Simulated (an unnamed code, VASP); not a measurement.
**Cross-check of Si12H4Cl (Si(100), buckled dimers) between VASP and the unnamed code**

One calculation is typed for both programs; each brings its own data sets and cutoff. How far apart do they land?

Method: plane waves, with VASP 6.6.1 beside it; single point at PBE, in the unnamed code.

## (1) Set-up

The cell holds 34 atoms: 24 Si, 8 H and 2 Cl. Its edges and angles: a = 7.707 Å, b = 7.707 Å, c = 26.930 Å, α = 90.0°, β = 90.0°, γ = 90.0°. It derives from Si. As first built, before any earlier steps moved the atoms (in the runner's words): six layers of Si with buckled dimers on top and H below. Vacuum lies along c.

## (2) VASP: single point, PBE

With cell and atoms fixed, the geometry can't cause a difference; cores, projectors, grids and the points listed under the comparison can.

Lines of VASP's logs that name or quote its potential files are left out.

Contents of INCAR:

```
SYSTEM = Si12H4Cl
PREC = Normal
ENCUT = 300
EDIFF = 1E-05
NELM = 120
ISMEAR = 0
SIGMA = 0.05
LREAL = Auto
ALGO = Fast
GGA = PE
NBANDS = 88
LORBIT = 11
LWAVE = .FALSE.
LCHARG = .FALSE.
KPAR = 4
NCORE = 2
IDIPOL = 3
LDIPOL = .TRUE.
DIPOL = 0.5 0.5 0.417
ISYM = 0
```

Contents of POSCAR:

```
Si12H4Cl
1.0
    7.7074639149      0.0000000000      0.0000000000
    0.0000000000      7.7074639149      0.0000000000
    0.0000000000      0.0000000000     26.9303520000
Si H Cl
24 8 2
Direct
    0.0000000000      0.0000000000      0.3157318600
    0.5000000000      0.0000000000      0.3157318600
    0.0000000000      0.5000000000      0.3157318600
    0.5000000000      0.5000000000      0.3157318600
    0.2500000000      0.0000000000      0.3663253300
    0.7500000000      0.0000000000      0.3663253300
    0.2500000000      0.5000000000      0.3663253300
    0.7500000000      0.5000000000      0.3663253300
    0.2500005937      0.2491696794      0.4142215430
    0.7500005078      0.2500803461      0.4149140242
    0.2500006004      0.7505813071      0.4192443734
    0.7500004964      0.7511739957      0.4183316441
    0.0020287704      0.2559724853      0.4635181632
    0.4979724565      0.2559724145      0.4635181559
    0.9976804855      0.7475474250      0.4706611949
    0.5023207891      0.7475473767      0.4706612057
    0.9998420963      0.0078801116      0.5179710581
    0.5001591949      0.0078802779      0.5179710654
    0.9881128643      0.4902325107      0.5187942064
    0.5118887867      0.4902325199      0.5187941746
    0.2500008731      0.1196952659      0.5523342801
    0.7500008003      0.1426673412      0.5490535334
    0.2500007830      0.4306112808      0.5607220030
    0.7500006804      0.4347043182      0.5732529082
    0.0000000000      0.1430561400      0.2784961700
    0.0000000000      0.8569438600      0.2784961700
    0.5000000000      0.1430561400      0.2784961700
    0.5000000000      0.8569438600      0.2784961700
    0.0000000000      0.6430561400      0.2784961700
    0.0000000000      0.3569438600      0.2784961700
    0.5000000000      0.6430561400      0.2784961700
    0.5000000000      0.3569438600      0.2784961700
    0.2499997044      0.5089511732      0.6335132141
    0.2499409702      0.4144911731      0.7470259138
```

Contents of KPOINTS:

```
Automatic mesh
0
Gamma
3 3 1
0 0 0
```

Potentials, in the order of the species: Si, H and Cl (PBE family, release 64).

Started as:

```bash
$ mpirun -np 8 vasp_std
```

Numbers of over 12 decimals in the logs are rounded to 6 here.

What it wrote:

```text
[banner, memory and clock lines left out]
running    8 mpi-ranks, on    1 nodes
[...]
LDA part: xc-table for (Slater+PW92), standard interpolation
 POSCAR, INCAR and KPOINTS ok, starting setup
[...]
entering main loop
       N       E                     dE             d eps       ncg     rms          rms(c)
DAV:   1     0.475072915075E+03    0.47507E+03   -0.29004E+04   896   0.636E+02
DAV:   2    -0.950385794053E+02   -0.57011E+03   -0.54761E+03  1208   0.159E+02
DAV:   3    -0.159463489605E+03   -0.64425E+02   -0.63369E+02  1000   0.520E+01
DAV:   4    -0.161949348414E+03   -0.24859E+01   -0.24720E+01  1216   0.121E+01
[...]
RMM:  38    -0.155031436360E+03    0.60842E-04   -0.96122E-05  1023   0.176E-02    0.593E-02
RMM:  39    -0.155031410934E+03    0.25427E-04   -0.28589E-05   669   0.109E-02    0.340E-02
RMM:  40    -0.155031406992E+03    0.39420E-05   -0.91902E-06   590   0.772E-03
   1 F= -.15503141E+03 E0= -.15501124E+03  d E =-.403263E-01
```

From OUTCAR (step 2):

```text
  Total        1.4229129     11.1759103     -2.8212797     -0.0002261     -0.1094734     -0.0001599
  in kB        1.4250296     11.1925350     -2.8254764     -0.0002264     -0.1096362     -0.0001601
  external PRESSURE =       3.2640294 kB  Pullay stress =       0.0000000 kB

 POSITION                                       TOTAL-FORCE (eV/Angst)
 -----------------------------------------------------------------------------------
      0.00000      0.00000      8.50277         0.002241     -0.140261     -0.344990
      3.85373      0.00000      8.50277        -0.002215     -0.140275     -0.345040
      0.00000      3.85373      8.50277         0.004668      0.152412     -0.347654
      3.85373      3.85373      8.50277        -0.004674      0.152442     -0.347660
      1.92687      0.00000      9.86527         0.000008     -0.375517     -0.378097
      5.78060      0.00000      9.86527         0.000023     -0.198592     -0.372125
      1.92687      3.85373      9.86527         0.000023      0.322764     -0.327926
      5.78060      3.85373      9.86527         0.000019      0.271066     -0.372554
      1.92687      1.92047     11.15513        -0.000010      0.006421     -0.040975
      5.78060      1.92749     11.17378         0.000019      0.000892      0.003622
      1.92687      5.78508     11.29040        -0.000006     -0.023008     -0.029328
      5.78060      5.78965     11.26582         0.000000      0.010904     -0.026020
      0.01564      1.97290     12.48271        -0.011382     -0.055997      0.129342
      3.83810      1.97290     12.48271         0.011392     -0.055984      0.129358
[...]
-----------------------------------------------------------------------------------
    total drift:                               -0.000366      0.001206      0.004750

  FREE ENERGIE OF THE ION-ELECTRON SYSTEM (eV)
  ---------------------------------------------------
  free  energy   TOTEN  =      -155.0314069915 eV

  energy  without entropy=     -154.9910806765  energy(sigma->0) =     -155.01124383

[... 3 further parts left out ...]
[key lines of the parts left out:]
E-fermi :  -1.8794
```

## (3) the unnamed code: single point, PBE

The unnamed code runs on its default PAW (the set named soft_2) files.

The same cell, functional, mesh and smearing now go to the unnamed code, which takes its cutoff from its data sets.

Contents of input.yaml:

```yaml
crystal:
  lattice:
    - [7.7074639149, 0.0, 0.0]
    - [0.0, 7.7074639149, 0.0]
    - [0.0, 0.0, 26.930352]
  atoms:
    - { symbol: Si, position: [0.0, 0.0, 0.31573186] }
    - { symbol: Si, position: [0.5, 0.0, 0.31573186] }
    - { symbol: Si, position: [0.0, 0.5, 0.31573186] }
    - { symbol: Si, position: [0.5, 0.5, 0.31573186] }
    - { symbol: Si, position: [0.25, 0.0, 0.36632533] }
    - { symbol: Si, position: [0.75, 0.0, 0.36632533] }
    - { symbol: Si, position: [0.25, 0.5, 0.36632533] }
    - { symbol: Si, position: [0.75, 0.5, 0.36632533] }
    - { symbol: Si, position: [0.2500005937, 0.2491696794, 0.414221543] }
    - { symbol: Si, position: [0.7500005078, 0.2500803461, 0.4149140242] }
    - { symbol: Si, position: [0.2500006004, 0.7505813071, 0.4192443734] }
    - { symbol: Si, position: [0.7500004964, 0.7511739957, 0.4183316441] }
    - { symbol: Si, position: [0.0020287704, 0.2559724853, 0.4635181632] }
    - { symbol: Si, position: [0.4979724565, 0.2559724145, 0.4635181559] }
    - { symbol: Si, position: [0.9976804855, 0.747547425, 0.4706611949] }
    - { symbol: Si, position: [0.5023207891, 0.7475473767, 0.4706612057] }
    - { symbol: Si, position: [0.9998420963, 0.0078801116, 0.5179710581] }
    - { symbol: Si, position: [0.5001591949, 0.0078802779, 0.5179710654] }
    - { symbol: Si, position: [0.9881128643, 0.4902325107, 0.5187942064] }
    - { symbol: Si, position: [0.5118887867, 0.4902325199, 0.5187941746] }
    - { symbol: Si, position: [0.2500008731, 0.1196952659, 0.5523342801] }
    - { symbol: Si, position: [0.7500008003, 0.1426673412, 0.5490535334] }
    - { symbol: Si, position: [0.250000783, 0.4306112808, 0.560722003] }
    - { symbol: Si, position: [0.7500006804, 0.4347043182, 0.5732529082] }
    - { symbol: H, position: [0.0, 0.14305614, 0.27849617] }
    - { symbol: H, position: [0.0, 0.85694386, 0.27849617] }
    - { symbol: H, position: [0.5, 0.14305614, 0.27849617] }
    - { symbol: H, position: [0.5, 0.85694386, 0.27849617] }
    - { symbol: H, position: [0.0, 0.64305614, 0.27849617] }
    - { symbol: H, position: [0.0, 0.35694386, 0.27849617] }
    - { symbol: H, position: [0.5, 0.64305614, 0.27849617] }
    - { symbol: H, position: [0.5, 0.35694386, 0.27849617] }
    - { symbol: Cl, position: [0.2499997044, 0.5089511732, 0.6335132141] }
    - { symbol: Cl, position: [0.2499409702, 0.4144911731, 0.7470259138] }
hamiltonian:
  xc: pbe
  pseudopotentials: { kind: paw }
kpoints:
  mp_grid: { grid: [3, 3, 1] }
scf:
  occupations: { method: gaussian, width: 0.05 }
  n_extra_bands: 12
efield:
  axis: 3
  dipole_correction: true
  ramp_width: 0.04
output:
  forces: true
  eigenvalues: true
  write_density: true
  write_potential: true
  elf: true
  volumetric_format: npy
```

Started as:

```bash
$ dft run input.yaml --threads 8 --pin off --max-ram 18432MiB --backend cpu --events-out ev --progress --plain --runs-dir out
```

What it wrote:

```text
scf.n_extra_bands = 12 over 59 filled bands (N_el = 118.0): the run solves 71 bands
Engine: dft, aarch64-unknown-linux-gnu
Pseudopotentials: kind: paw
Pseudopotential: Si, paw, valence charge 4, recommended cutoff 420 eV (normal), Si.paw
Pseudopotential: H, paw, valence charge 1, recommended cutoff 420 eV (normal), H.paw
Pseudopotential: Cl, paw, valence charge 7, recommended cutoff 420 eV (normal), Cl.paw
Functional definition: PBE
  parameter kappa = 0.804
  parameter beta = 0.066725
  exchange = pbe_x(kappa = kappa, mu = beta*pi^2/3)
  correlation = pbe_c(beta = beta)
Crystal: 34 atoms, lattice volume = 1599.798 Å³
Basis set: ecut = 420 eV, 31263 PW (Γ), exchange–correlation on 108×108×384 points (8 copies of the dense FFT grid, shifted against one another)
Bands: 71, of which v1, the nominal top of the filled ones, is band 59 counted from 1 (58 counted from 0)
Symmetry: 1 space group operations
Space group: P1 (ITA 1), of the structure as read, at distance tolerance 1.2e-4 Å
k-points: 5 of 9 (time reversal used)
Non-local potential: Si, projectors of the file, l = 0: 2, l = 1: 2, l = 2: 2
Non-local potential: H, projectors of the file, l = 0: 2, l = 1: 1
Non-local potential: Cl, projectors of the file, l = 0: 2, l = 1: 2, l = 2: 2
PAW form: soft (Blöchl's): semilocal exchange-correlation on the pseudo side does not see the compensation charge
PAW one-centre angular grid: Si, 110 points (default); XC on 64 Gauss nodes
PAW one-centre angular grid: H, 110 points (default); XC on 64 Gauss nodes
PAW one-centre angular grid: Cl, 110 points (default); XC on 64 Gauss nodes
Initial density: superposition of atomic densities (neutral atoms: chi_scale 0, normalization atom), corrected by the library's trained network
Initial wavefunctions: pseudopotential atomic-orbital guess
Functional: x = pbe(κ = 0.804, μ = 0.219515), c = pbe(β = 0.066725)
SCF iter   1: F=—  HF=-17541.439095 eV  |F-HF|=—  |Δ(HF+E_count)|=         —  Δρ=8.42e-3  dr2=7.99e0  ethr=1.77e-3  p=-0.593 e·Å  D=-6.71e-2 V/Å  ΔV_dip=1.81 eV  dr2_dipole=1.02e0  V_vac-E_F(+/−)=6.47/4.66 eV  ⟨swp⟩=9.6  Hψ=2060  notcnv=0  defer=3
efield: sawtooth ramp at fractional position 0.9928 (placed from the atoms, in the widest stretch of the axis that holds none; the zero of the levels goes with the place), width 0.0400; the density the first Hamiltonian is built on has a dipole p = -0.593 e·Å; the dipole correction subtracts the counter field D = -6.71e-2 V/Å, which shifts the + side's vacuum level by +1.81 eV against the − side's; the planar-averaged density in the ramp window peaks in size at 1.8e-5 e/Å³
preconditioner: auto → Resta (q_TF=auto, 1.767 Å⁻¹)  ε∞=3.1  [insulator: Δε(μ)=0.496 eV  Ē_g=6.856 eV  σ=0.050 eV  W_gap=1.00  n_scr=130 (ndim 8)  ℏωp=10.0 eV  f_vac=0.559  D(μ)=0.00/eV (n_scr^D=0)  ε∞_Penn≈3.1  vacuum switching on, ρ_ref=3.4e-3 e/Å³]
SCF iter   2: F=—  HF=-17555.296451 eV  |F-HF|=—  |Δ(HF+E_count)|=    1.39e1  Δρ=4.52e-2  dr2=2.88e2  ethr=1.77e-3  p=-2.170 e·Å  D=-2.45e-1 V/Å  ΔV_dip=6.61 eV  dr2_dipole=1.08e2  V_vac-E_F(+/−)=9.34/2.72 eV  ⟨swp⟩=4.2  Hψ=755  notcnv=0  defer=33  recentre
preconditioner: auto → LDOS  [insulator: Δε(μ)=0.181 eV  Ē_g=7.051 eV  σ=0.050 eV  W_gap=0.53  n_scr=130 (ndim 8)  ℏωp=10.0 eV  f_vac=0.557  D(μ)=12.15/eV (n_scr^D=42)  ε∞_Penn≈3.0  β→1.0]
SCF iter   3: F=—  HF=-17540.923150 eV  |F-HF|=—  |Δ(HF+E_count)|=    1.44e1  Δρ=7.39e-3  dr2=6.75e0  ethr=1.77e-3  p=-0.678 e·Å  D=-7.67e-2 V/Å  ΔV_dip=2.07 eV  dr2_dipole=9.98e-1  V_vac-E_F(+/−)=6.77/4.71 eV  ⟨swp⟩=4.0  Hψ=792  notcnv=0  defer=10
SCF iter   4: F=—  HF=-17539.823001 eV  |F-HF|=—  |Δ(HF+E_count)|=    1.10e0  Δρ=5.81e-3  dr2=4.37e0  ethr=1.77e-3  p=-0.961 e·Å  D=-1.09e-1 V/Å  ΔV_dip=2.93 eV  dr2_dipole=9.80e-1  V_vac-E_F(+/−)=7.75/4.82 eV  ⟨swp⟩=2.2  Hψ=438  notcnv=0  defer=18
SCF iter   5: F=—  HF=-17543.162543 eV  |F-HF|=—  |Δ(HF+E_count)|=    3.34e0  Δρ=3.86e-2  dr2=1.93e2  ethr=1.77e-3  p=-1.365 e·Å  D=-1.54e-1 V/Å  ΔV_dip=4.16 eV  dr2_dipole=5.47e1  V_vac-E_F(+/−)=7.53/3.37 eV  ⟨swp⟩=3.0  Hψ=450  notcnv=0  defer=23  recentre
SCF iter   6: F=—  HF=-17539.765233 eV  |F-HF|=—  |Δ(HF+E_count)|=    3.40e0  Δρ=9.06e-3  dr2=4.09e0  ethr=1.77e-3  p=-1.042 e·Å  D=-1.18e-1 V/Å  ΔV_dip=3.17 eV  dr2_dipole=7.15e-1  V_vac-E_F(+/−)=7.69/4.52 eV  ⟨swp⟩=2.8  Hψ=455  notcnv=0  defer=17
SCF iter   7: F=—  HF=-17539.744071 eV  |F-HF|=—  |Δ(HF+E_count)|=   2.12e-2  Δρ=4.46e-3  dr2=2.66e0  ethr=1.77e-3  p=-0.932 e·Å  D=-1.05e-1 V/Å  ΔV_dip=2.84 eV  dr2_dipole=7.29e-1  V_vac-E_F(+/−)=7.72/4.88 eV  ⟨swp⟩=1.2  Hψ=412  notcnv=0  defer=17
SCF iter   8: F=—  HF=-17539.707932 eV  |F-HF|=—  |Δ(HF+E_count)|=   3.61e-2  Δρ=3.07e-3  dr2=1.21e0  ethr=1.77e-3  p=-0.961 e·Å  D=-1.09e-1 V/Å  ΔV_dip=2.93 eV  dr2_dipole=3.34e-1  V_vac-E_F(+/−)=7.73/4.80 eV  ⟨swp⟩=1.0  Hψ=332  notcnv=0  defer=17
SCF iter   9: F=—  HF=-17539.687813 eV  |F-HF|=—  |Δ(HF+E_count)|=   2.01e-2  Δρ=1.74e-3  dr2=1.35e-1  ethr=1.03e-3  p=-0.971 e·Å  D=-1.10e-1 V/Å  ΔV_dip=2.96 eV  dr2_dipole=3.65e-2  V_vac-E_F(+/−)=7.73/4.78 eV  ⟨swp⟩=1.0  Hψ=332  notcnv=0  defer=17
[...]
SCF iter  21: F=—  HF=-17539.673349 eV  |F-HF|=—  |Δ(HF+E_count)|=   1.47e-6  Δρ=1.12e-5  dr2=1.98e-6  ethr=3.25e-9  p=-1.020 e·Å  D=-1.15e-1 V/Å  ΔV_dip=3.11 eV  dr2_dipole=1.37e-8  V_vac-E_F(+/−)=7.73/4.63 eV  ⟨swp⟩=2.4  Hψ=578  notcnv=0  defer=20
SCF iter  22: F=—  HF=-17539.673349 eV  |F-HF|=—  |Δ(HF+E_count)|=   5.27e-7  Δρ=1.55e-5  dr2=2.82e-6  ethr=1.68e-9  p=-1.020 e·Å  D=-1.15e-1 V/Å  ΔV_dip=3.11 eV  dr2_dipole=3.91e-9  V_vac-E_F(+/−)=7.73/4.63 eV  ⟨swp⟩=2.0  Hψ=332  notcnv=0  defer=20
SCF iter  23: F=—  HF=-17539.673349 eV  |F-HF|=—  |Δ(HF+E_count)|=   8.10e-8  Δρ=4.54e-6  dr2=4.78e-7  ethr=1.68e-9  p=-1.020 e·Å  D=-1.15e-1 V/Å  ΔV_dip=3.11 eV  dr2_dipole=1.04e-9  V_vac-E_F(+/−)=7.73/4.63 eV  ⟨swp⟩=1.0  Hψ=327  notcnv=0  defer=20
SCF iter  24: F=—  HF=-17539.673350 eV  |F-HF|=—  |Δ(HF+E_count)|=   2.12e-7  Δρ=6.94e-6  dr2=6.19e-7  ethr=4.05e-10  p=-1.020 e·Å  D=-1.15e-1 V/Å  ΔV_dip=3.11 eV  dr2_dipole=2.36e-8  V_vac-E_F(+/−)=7.74/4.63 eV  ⟨swp⟩=2.0  Hψ=482  notcnv=0  defer=20
SCF iter  25: F=—  HF=-17539.673350 eV  |F-HF|=—  |Δ(HF+E_count)|=   2.50e-8  Δρ=3.03e-6  dr2=1.35e-7  ethr=4.05e-10  p=-1.020 e·Å  D=-1.15e-1 V/Å  ΔV_dip=3.11 eV  dr2_dipole=4.54e-9  V_vac-E_F(+/−)=7.74/4.63 eV  ⟨swp⟩=1.0  Hψ=327  notcnv=0  defer=20
SCF iter  26: F=-17539.673350 eV  HF=-17539.673350 eV  |F-HF|=5.48e-8  |Δ(HF+E_count)|=   5.35e-8  Δρ=1.23e-6  dr2=3.12e-8  ethr=8.47e-11  p=-1.021 e·Å  D=-1.15e-1 V/Å  ΔV_dip=3.11 eV  dr2_dipole=1.52e-10  V_vac-E_F(+/−)=7.74/4.63 eV  ⟨swp⟩=26.0  Hψ=3440  notcnv=0
SCF 1 converged in 26 iterations: F = -17539.673350 eV  dr2 = 3.12e-8
  greatest PAW one-centre occupation: 0.914 electrons in one spin orbital (limit 2), on the Cl atom at site 32 (counted from 0), in its partial waves of l = 0
WARN: The output density's exchange-correlation potential varies sharply where the density is thin. Do not read a vacuum level from v_tot or v_xc, or from such a field of the output density. On a cell that repeats whose density bears no net charge and no dipole along the vacuum's axis use v_es (v_loc + v_h of the components); under efield.dipole_correction with no amplitude use v_es + v_field, which holds any externa [...]
SCF converged after 26 iterations
Free energy (F): -17539.673350 eV
Harris-Foulkes:  -17539.673350 eV  (|F-HF|=5.48e-8)
Internal energy: -17539.633131 eV  (E = F + TS)
E sigma→0 (E₀):  -17539.653240 eV
Entropy (-TS):   -0.040219 eV (-1.183 meV/atom)
Fermi energy:    -2.016852 eV
Dipole field:    D = -0.115443 V/Å  (p = -1.020632 e·Å, saw-weighted, corrected)
Work function:   Φ+ = 7.7359 eV   Φ− = 4.6270 eV
Levels:          The Fermi level and band energies are counted from a zero that moves with the ramp; work functions are not
--- Per-component energies (eV) ---
  E_band       = -842.079419
  E_kinetic    = 1390.733482
  E_local      = -34904.800818  (includes V_loc(G=0)·N_el)
  E_nonlocal   = 693.450480
  E_hartree    = 16751.435973
  E_xc         = -1603.059070
  E_vxc        = -1447.656762  (∫ρ·V_xc dr)
  E_paw        = -13628.372253  (= ΣΔE_a)
  E_vpaw       = -57.136683  (= ΣTr[D̂ρ^β])
  E_aug_tail   = -0.009563  (compensation charges beyond the density's cutoff)
  E_efield     = 0.058912  (sawtooth field / dipole correction)
  E_vefield    = -19.546922  (∫n·V_field dr)
  E_ewald      = 13760.929726
  E_smearing   = -0.040219  (= −TS)
  E_closure    = -0.000000  (closes the sum)
  Σ components = -17539.673350   (vs F -17539.673350, Δ=0.00e0)
--- Forces (eV/Å), atoms counted from 1 ---
  atom   1  Si     0.00254049    -0.13946141    -0.38150814
  atom   2  Si    -0.00254842    -0.13946055    -0.38150852
  atom   3  Si     0.00511347     0.15133671    -0.38424077
  atom   4  Si    -0.00512042     0.15133698    -0.38424148
  atom   5  Si     0.00000991    -0.37510355    -0.37617569
  atom   6  Si     0.00000972    -0.19895331    -0.37030304
  atom   7  Si     0.00000941     0.32211166    -0.32583852
  atom   8  Si     0.00000713     0.27118596    -0.36999317
  atom   9  Si    -0.00000756     0.00655946    -0.03901744
  atom  10  Si     0.00000381     0.00154209     0.01631454
  atom  11  Si    -0.00000733    -0.02523699    -0.03649784
  atom  12  Si     0.00000213     0.00943749    -0.03430848
  atom  13  Si    -0.01021845    -0.05228903     0.13307207
  atom  14  Si     0.01021429    -0.05227908     0.13307402
  atom  15  Si     0.01059125    -0.00376748     0.00857197
  atom  16  Si    -0.01059896    -0.00375298     0.00857585
  atom  17  Si    -0.00907258     0.02347239     0.07031804
  atom  18  Si     0.00910675     0.02344795     0.07030757
  atom  19  Si    -0.02468547    -0.02707108     0.07740200
  atom  20  Si     0.02466623    -0.02708260     0.07740396
  atom  21  Si    -0.00002874     0.07138125     0.01554186
  atom  22  Si    -0.00000870     0.11724918    -0.09031753
  atom  23  Si     0.00001221    -0.04935937     0.03884916
  atom  24  Si     0.00000781    -0.06331120     0.04148125
  atom  25  H      0.00943009     0.10569097     0.31408913
  atom  26  H     -0.01149435    -0.08834267     0.28326485
  atom  27  H     -0.00942708     0.10569085     0.31408891
  atom  28  H      0.01149809    -0.08834273     0.28326498
  atom  29  H     -0.00345486     0.09126297     0.28454053
  atom  30  H      0.00199315    -0.10531137     0.31413321
  atom  31  H      0.00345788     0.09126279     0.28454030
  atom  32  H     -0.00199030    -0.10531122     0.31413317
  atom  33  Cl    -0.00000136     0.00856540     0.09007704
  atom  34  Cl    -0.00000937    -0.00710764     0.00082614
  max |Σ_I F_I| component: 8.01e-5 eV/Å
--- Band table (eV; the first three rows and the last of 5) ---
  k-point 0: bands = [... 55 lower, -2.7098, -2.2077, -2.0642, -2.0586, -2.0569, -1.7571, -1.2644, -1.2479, ... 8 higher]
  k-point 1: bands = [... 55 lower, -2.6398, -2.1107, -2.0641, -2.0581, -2.0514, -1.6949, -0.7138, -0.6783, ... 8 higher]
  k-point 2: bands = [... 55 lower, -2.6261, -2.0630, -2.0610, -2.0584, -1.9155, -1.2854, -0.8131, -0.6316, ... 8 higher]
  k-point 4: bands = [... 55 lower, -2.5212, -2.0635, -2.0623, -2.0580, -1.7805, -1.1033, -0.5477, -0.3556, ... 8 higher]
```

Elapsed: 45 s, on 8 threads of Arm Neoverse N1, shared host; peak memory 2.9 GiB; 5.6 min of CPU time.

## (4) Side by side

Known differences besides the potentials themselves: the cutoff is 420 eV in the unnamed code and 300 eV in VASP (PREC = Normal, projectors in real space); VASP leaves aspherical gradient terms in its spheres out (LASPH is not set), the unnamed code keeps them. Total energies have different zeros and are not compared.

Forces on 9 of the 34 atoms, those with the largest forces and the largest differences (eV/Å; atoms numbered as in POSCAR):

```csv
atom,"unnamed code x, y, z","VASP x, y, z"
Si2,"-0.003, -0.139, -0.382","-0.002, -0.140, -0.345"
Si3,"0.005, 0.151, -0.384","0.005, 0.152, -0.348"
Si4,"-0.005, 0.151, -0.384","-0.005, 0.152, -0.348"
Si5,"0.000, -0.375, -0.376","0.000, -0.376, -0.378"
Si6,"0.000, -0.199, -0.370","0.000, -0.199, -0.372"
Si7,"0.000, 0.322, -0.326","0.000, 0.323, -0.328"
Si8,"0.000, 0.271, -0.370","0.000, 0.271, -0.373"
Si23,"0.000, -0.049, 0.039","0.000, -0.036, 0.082"
Cl33,"0.000, 0.009, 0.090","0.000, 0.002, 0.045"
```

The forces differ by 12 meV/Å r.m.s., which is 8.0 % of the r.m.s. force of 0.15 eV/Å (both taken over all components). VASP's last cycles still show a density residual of 3e-03, so its state may not be settled.

## (5) Summary of results

| Item | Value |
| --- | --- |
| r.m.s. force difference (single point, PBE) | 12 meV/Å |

The r.m.s. force difference is 12 meV/Å (single point, PBE), at about the 12 meV/Å picked in this series as the mark of a large difference. How closely two codes agree says nothing of how well the functional describes the real material.

[Lines on the potential files, build, host, timing and source positions are cut from VASP's logs without a mark.]

[Logs are printed without paths, hosts, clocks, repeated set-up lines and the standing remarks that a program may print on its own settings, such as how far it seeks lower states.]

[Hosts, paths, dates, database ids (printed as entryN), source tags and the programs' standing remarks are cut or masked in the printed files.]
